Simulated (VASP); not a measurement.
# Re3Tc (Pm-3m) in VASP: notebook

Runs on Re3Tc. Level: r2SCAN. Tasks: single point, relaxation of cell and atoms.

Everything below comes from runs of VASP 6.6.1. Logs are shortened: lines on timing, memory, paths and dates and some standing lists are left out, and cuts for length are marked.

## (1) The cell of the first run

Symmetry: Pm-3m, No. 221, cubic system. The conventional cell has a = 3.885 Å, b = 3.885 Å, c = 3.885 Å, α = 90.00°, β = 90.00°, γ = 90.00°. Within 3.6 Å of Tc (site symmetry m-3m) lie 12 Re at 2.75 Å. Within 3.6 Å of Re (site symmetry 4/mmm) lie 4 Tc at 2.75 Å and 8 Re at 2.75 Å.

## (2) Single point, r2SCAN

Input file POSCAR:

```
Re3Tc
1.0
    3.8845689819      0.0000000000      0.0000000000
    0.0000000000      3.8845689819      0.0000000000
    0.0000000000      0.0000000000      3.8845689819
Tc Re
1 3
Direct
    0.0000000000      0.0000000000      0.0000000000
    0.0000000000      0.5000000000      0.5000000000
    0.5000000000      0.0000000000      0.5000000000
    0.5000000000      0.5000000000      0.0000000000
```

Input file INCAR.step1:

```
ALGO = Normal
EDIFF = 1E-4
ENCUT = 520
GGA = PE
ISMEAR = 0
LASPH = True
LCHARG = False
LREAL = False
LWAVE = True
NBANDS = 25
NELM = 100
PREC = Accurate
SIGMA = 0.05
```

Input file INCAR.step2:

```
ALGO = Normal
EDIFF = 1E-7
ENCUT = 520
ISIF = 2
ISMEAR = 0
ISTART = 1
LASPH = True
LCHARG = False
LMIXTAU = True
LREAL = False
LWAVE = False
METAGGA = R2SCAN
NBANDS = 25
NELM = 100
PREC = Accurate
SIGMA = 0.05
```

Input file KPOINTS:

```
k-points
0
Gamma
  5 5 5
```

Potentials or basis: VASP PAW PBE potentials, release 64 (Tc_pv, Re).

Started as:

```bash
$ cat potpaw_PBE.64/Tc_pv/POTCAR potpaw_PBE.64/Re/POTCAR > POTCAR
$ cp INCAR.step1 INCAR
$ mpirun -np 1 vasp_std > vasp.out
$ cp INCAR.step2 INCAR
$ mpirun -np 1 vasp_std > vasp.out
```

OUTCAR:

```text
EDIFF = 1E-7
   ENCUT = 520
   ISIF = 2
   ISMEAR = 0
   ISTART = 1
   LASPH = True
   LREAL = False
   METAGGA = R2SCAN
   NELM = 100
   PREC = Accurate

 ion  position               nearest neighbor table
   1  0.000  0.000  0.000-   2 2.75   3 2.75   4 2.75   2 2.75   3 2.75   2 2.75   4 2.75   2 2.75
                             3 2.75   4 2.75   3 2.75   4 2.75
   2  0.000  0.500  0.500-   1 2.75   3 2.75   4 2.75   1 2.75   4 2.75   1 2.75   3 2.75   1 2.75
                             3 2.75   4 2.75   4 2.75   3 2.75
   3  0.500  0.000  0.500-   1 2.75   2 2.75   4 2.75   1 2.75   4 2.75   2 2.75   4 2.75   4 2.75
                             1 2.75   2 2.75   1 2.75   2 2.75
   4  0.500  0.500  0.000-   1 2.75   2 2.75   3 2.75   2 2.75   3 2.75   1 2.75   3 2.75   3 2.75
                             1 2.75   2 2.75   2 2.75   1 2.75

  LATTYP: Found a simple cubic cell.
 ALAT       =     3.8845689819

  Lattice vectors:

 A1 = (   3.8845689819,   0.0000000000,   0.0000000000)
 A2 = (   0.0000000000,   3.8845689819,   0.0000000000)
 A3 = (   0.0000000000,   0.0000000000,   3.8845689819)

Analysis of symmetry for initial positions (statically):
=====================================================================
 Subroutine PRICEL returns:
 Original cell was already a primitive cell.

 Routine SETGRP: Setting up the symmetry group for a
 simple cubic supercell.

 Subroutine GETGRP returns: Found 48 space group operations
 (whereof 48 operations were pure point group operations)
 out of a pool of 48 trial point group operations.

The static configuration has the point symmetry O_h .

Analysis of symmetry for dynamics (positions and initial velocities):
=====================================================================
 Subroutine PRICEL returns:
 Original cell was already a primitive cell.

 Routine SETGRP: Setting up the symmetry group for a
 simple cubic supercell.

 Subroutine GETGRP returns: Found 48 space group operations
 (whereof 48 operations were pure point group operations)
 out of a pool of 48 trial point group operations.

The dynamic configuration has the point symmetry O_h .

 Subroutine INISYM returns: Found 48 space group operations
 (whereof 48 operations are pure point group operations),
 and found     1 'primitive' translations

----------------------------------------------------------------------------------------

                                     Primitive cell

  volume of cell :      58.6177

  direct lattice vectors                    reciprocal lattice vectors
     3.884568982  0.000000000  0.000000000     0.257428818  0.000000000  0.000000000
     0.000000000  3.884568982  0.000000000     0.000000000  0.257428818  0.000000000
     0.000000000  0.000000000  3.884568982     0.000000000  0.000000000  0.257428818

  length of vectors
     3.884568982  3.884568982  3.884568982     0.257428818  0.257428818  0.257428818

  position of ions in fractional coordinates (direct lattice)
     0.000000000  0.000000000  0.000000000
     0.000000000  0.500000000  0.500000000
     0.500000000  0.000000000  0.500000000
     0.500000000  0.500000000  0.000000000

  ion indices of the primitive-cell ions
   primitive index   ion index
                 1           1
                 2           2
                 3           3
                 4           4

----------------------------------------------------------------------------------------

 KPOINTS: k-points

Automatic generation of k-mesh.
 Grid dimensions read from file:
 generate k-points for:    5    5    5

 Generating k-lattice:

  Cartesian coordinates                     Fractional coordinates (reciprocal lattice)
     0.051485764  0.000000000  0.000000000     0.200000000  0.000000000  0.000000000
     0.000000000  0.051485764  0.000000000     0.000000000  0.200000000  0.000000000
     0.000000000  0.000000000  0.051485764     0.000000000  0.000000000  0.200000000

  Length of vectors
     0.051485764  0.051485764  0.051485764

  Shift w.r.t. Gamma in fractional coordinates (k-lattice)
     0.000000000  0.000000000  0.000000000

 Subroutine IBZKPT returns following result:
 ===========================================

 Found     10 irreducible k-points:

 Following reciprocal coordinates:
            Coordinates               Weight
  0.000000  0.000000  0.000000      1.000000
  0.200000  0.000000  0.000000      6.000000
  0.400000  0.000000  0.000000      6.000000
  0.200000  0.200000  0.000000     12.000000
  0.400000  0.200000  0.000000     24.000000
  0.400000  0.400000  0.000000     12.000000
  0.200000  0.200000  0.200000      8.000000
  0.400000  0.200000  0.200000     24.000000
  0.400000  0.400000  0.200000     24.000000
  0.400000  0.400000  0.400000      8.000000
   k-points           NKPTS =     10   k-points in BZ     NKDIM =     10   number of bands    NBANDS=     25
   number of dos      NEDOS =    301   number of ions     NIONS =      4
   total plane-waves  NPLWV =  27000
   dimension x,y,z NGX =    30 NGY =   30 NGZ =   30
   dimension x,y,z NGXF=    60 NGYF=   60 NGZF=   60
   ions per type =               1   3
   NGX,Y,Z   is equivalent  to a cutoff of  12.84, 12.84, 12.84 a.u.
   NGXF,Y,Z  is equivalent  to a cutoff of  25.68, 25.68, 25.68 a.u.
 SYSTEM =  unknown system
   PREC   = accura    normal or accurate (medium, high low for compatibility)
   ISTART =      1    job   : 0-new  1-cont  2-samecut
   ICHARG =      0    charge: 1-file 2-atom 10-const
   ISPIN  =      1    spin polarized calculation?
   LNONCOLLINEAR =      F non collinear calculations
   LSORBIT =      F    spin-orbit coupling
   LASPH  =      T    aspherical Exc in radial PAW
   ENCUT  =  520.0 eV  38.22 Ry    6.18 a.u.   7.22  7.22  7.22*2*pi/ulx,y,z
   NELM   =    100;   NELMIN=  2; NELMDL=  0     # of ELM steps
   EDIFF  = 0.1E-06   stopping-criterion for ELM
   LREAL  =      F    real-space projection
   EDIFFG = 0.1E-05   stopping-criterion for IOM
   NSW    =      0    number of steps for IOM
   IBRION =     -1    ionic relax: 0-MD 1-quasi-New 2-CG
   NFREE  =      0    steps in history (QN), initial steepest desc. (CG)
   ISIF   =      2    stress and relaxation
   ISYM   =      2    0-nonsym 1-usesym 2-fastsym
   POTIM  = 0.5000    time-step for ionic-motion
   TEBEG  =    0.0;   TEEND  =   0.0 temperature during run
   PSTRESS=    0.0 pullay stress
   NELECT =      34.0000    total number of electrons
   NUPDOWN=      -1.0000    fix difference up-down
   EMIN   =  10.00;   EMAX   =-10.00  energy-range for DOS
   EFERMI =   0.00;   METHOD = LEGACY
   ISMEAR =     0;   SIGMA  =   0.05  broadening in eV -4-tet -1-fermi 0-gaus
   EFERMI_NEDOS =   21; number of points for ismear=-14 and -15
   IALGO  =     38    algorithm
   IMIX   =      4    mixing-type and parameters
     AMIX     =   0.40;   BMIX     =  1.00
     AMIX_MAG =   1.60;   BMIX_MAG =  1.00
  volume/ion in A,a.u.               =      14.65        98.89
  Fermi-wavevector in a.u.,A,eV,Ry     =   1.365290  2.580024 25.361495  1.864017
  Thomas-Fermi vector in A             =   2.491531
   LORBIT       =      0    0 simple, 1 ext, 2 COOP (PROOUT), +10 PAW based schemes
   METAGGA = R2SCAN    functional components
   LHFCALC =     F    Hartree Fock is set to
   AEXX    =    0.0000 exact exchange contribution
   IVDW    =     0    specifies the selected vdW correction
   LEPSILON=     F    determine dielectric tensor
   LRPA    =     F    only Hartree local field effects (RPA)
 non-spin polarized calculation
 Gauss-broadening in eV      SIGMA  =   0.05
  energy-cutoff  :      520.00
  volume of cell :       58.62
 maximum number of plane-waves:      1594
 NGX is ok and might be reduce to    30
   NGX = 15   NGY = 15   NGZ = 15

 number of electron      33.9999997 magnetization

 Free energy of the ion-electron system (eV)
  ---------------------------------------------------
  ext. energy  EPLUGINS =         0.00000000
  ---------------------------------------------------
  free energy    TOTEN  =      -183.08945052 eV

  energy without entropy =     -183.08276736  energy(sigma->0) =     -183.08610894

 E-fermi :   9.1530     XC(G=0): -15.0109

 val. band max:        9.0624250314   @ k =   0.4000   0.4000   0.0000
 cond. band min:       9.1810957274   @ k =   0.4000   0.2000   0.0000
 fundamental gap:      0.1186706960
 Fermi energy:         9.1529600705

 k-point     1 :       0.0000    0.0000    0.0000
  band No.  band energies     occupation
      1     -31.0828      2.00000
      2     -31.0828      2.00000
      3     -31.0828      2.00000
      4      -0.9425      2.00000
      5       2.2441      2.00000
      6       2.2673      2.00000
[... 17 lines left out ...]
     24      13.1414      0.00000
     25      13.8191      0.00000

 k-point     2 :       0.2000    0.0000    0.0000
  band No.  band energies     occupation
      1     -31.0948      2.00000
      2     -31.0856      2.00000
      3     -31.0856      2.00000
      4      -0.3178      2.00000
      5       2.5461      2.00000
      6       2.7297      2.00000
[... 17 lines left out ...]
     24      13.1347      0.00000
     25      13.8222      0.00000

 k-point     3 :       0.4000    0.0000    0.0000
  band No.  band energies     occupation
      1     -31.1139      2.00000
      2     -31.0901      2.00000
      3     -31.0901      2.00000
      4       1.2550      2.00000
      5       2.7882      2.00000
      6       3.7546      2.00000
[... 160 lines left out ...]
 k-point     9 :       0.4000    0.4000    0.2000
  band No.  band energies     occupation
      1     -31.1049      2.00000
      2     -31.0999      2.00000
      3     -31.0949      2.00000
      4       2.4476      2.00000
      5       3.2105      2.00000
      6       3.4088      2.00000
[... 17 lines left out ...]
     24      12.7093      0.00000
     25      14.2134      0.00000

 k-point    10 :       0.4000    0.4000    0.4000
  band No.  band energies     occupation
      1     -31.0992      2.00000
      2     -31.0943      2.00000
      3     -31.0943      2.00000
      4       2.1250      2.00000
      5       2.4849      2.00000
      6       2.4849      2.00000
[... 17 lines left out ...]
     24      13.1480      0.00000
     25      13.5352      0.00000

------------------------ aborting loop because EDIFF is reached ----------------------------------------

  FORCE on cell =-STRESS in cart. coord.  units (eV):
  Direction    XX          YY          ZZ          XY          YZ          ZX
  --------------------------------------------------------------------------------------
  -------------------------------------------------------------------------------------
  Total        0.0640862      0.0640862      0.0640862     -0.0000000     -0.0000000      0.0000000
  in kB        1.7516482      1.7516482      1.7516482     -0.0000000     -0.0000000      0.0000000
  external PRESSURE =       1.7516482 kB  Pullay stress =       0.0000000 kB

 VOLUME and BASIS-vectors are now :
 -----------------------------------------------------------------------------
  energy-cutoff  :      520.00
  volume of cell :       58.62
      direct lattice vectors                 reciprocal lattice vectors
     3.884568982  0.000000000  0.000000000     0.257428818  0.000000000  0.000000000
     0.000000000  3.884568982  0.000000000     0.000000000  0.257428818  0.000000000
     0.000000000  0.000000000  3.884568982     0.000000000  0.000000000  0.257428818

 POSITION                                       TOTAL-FORCE (eV/Angst)
 -----------------------------------------------------------------------------------
      0.00000      0.00000      0.00000         0.000000      0.000000      0.000000
      0.00000      1.94228      1.94228         0.000000      0.000000      0.000000
      1.94228      0.00000      1.94228         0.000000      0.000000      0.000000
      1.94228      1.94228      0.00000         0.000000      0.000000      0.000000
 -----------------------------------------------------------------------------------
    total drift:                               -0.000000      0.000000     -0.000000

  FREE ENERGIE OF THE ION-ELECTRON SYSTEM (eV)
  ---------------------------------------------------
  free  energy   TOTEN  =      -183.0894505155 eV

  energy  without entropy=     -183.0827673553  energy(sigma->0) =     -183.08610894
```

Run time: 67 s. Hardware: 1 thread of AMD EPYC 7R13 (Zen 3), shared host; peak memory 0.14 GiB.

Results:

- Free energy: -183.0895 eV
- Pressure: 0.2 GPa
- Band gap on the k mesh: zero (bands 17 and 18 overlap by 3.98 eV)

Levels at points of the mesh, in eV from the Fermi level:
```csv
k point,band 14,band 15,band 16,band 17,band 18,band 19
"(0.00, 0.00, 0.00)",1.20,1.20,3.06,3.06,3.06,3.54
```

Caveat: the PAW data sets were made with another functional, which shifts forces and pressure a little; spin-orbit coupling is left out, which moves the levels of the heavy elements.

## (3) Single point, r2SCAN

POSCAR is that of step 2.

Input file INCAR.step1:

```
SYSTEM = Re3Tc
  PREC = Accurate
  ENCUT = 520
  ISMEAR = 0
  SIGMA = 0.05
  LREAL = .False.
  LASPH = .True.
  NELM = 80
  NBANDS = 25
  GGA = PE
  ALGO = Normal
  EDIFF = 1E-4
  LWAVE = .True.
  LCHARG = .False.
```

Input file INCAR.step2:

```
SYSTEM = Re3Tc
  PREC = Accurate
  ENCUT = 520
  EDIFF = 1E-6
  ISMEAR = 0
  SIGMA = 0.05
  LREAL = .False.
  LASPH = .True.
  NELM = 80
  ALGO = Normal
  ISIF = 2
  LWAVE = .False.
  LCHARG = .False.
  METAGGA = R2SCAN
  LMIXTAU = .True.
  NBANDS = 25
  ISTART = 1
```

Input file KPOINTS:

```
Automatic mesh
0
Gamma
  5 5 5
  0 0 0
```

Potentials or basis: VASP PAW PBE potentials, release 64 (Tc_pv, Re).

Started as:

```bash
$ cat potpaw_PBE.64/Tc_pv/POTCAR potpaw_PBE.64/Re/POTCAR > POTCAR
$ cp INCAR.step1 INCAR
$ mpirun -np 1 vasp_std > vasp.out
$ cp INCAR.step2 INCAR
$ mpirun -np 1 vasp_std > vasp.out
```

Run time: 59 s. Hardware: 1 thread of AMD EPYC 7R13 (Zen 3), shared host; peak memory 0.14 GiB.

The run converged. Its results:

* Free energy: -183.0895 eV
* Pressure: 0.2 GPa
* Band gap on the k mesh: zero (bands 17 and 18 overlap by 3.98 eV)

Levels at points of the mesh, in eV from the Fermi level:
```csv
k point,band 14,band 15,band 16,band 17,band 18,band 19
"(0.00, 0.00, 0.00)",1.20,1.20,3.06,3.06,3.06,3.54
```

Caveat: the PAW data sets were made with another functional, which shifts forces and pressure a little; spin-orbit coupling is left out, which moves the levels of the heavy elements.

[end of part 1 of 2]

The gap in the log of VASP goes by the Fermi energy; the results here count the filled bands.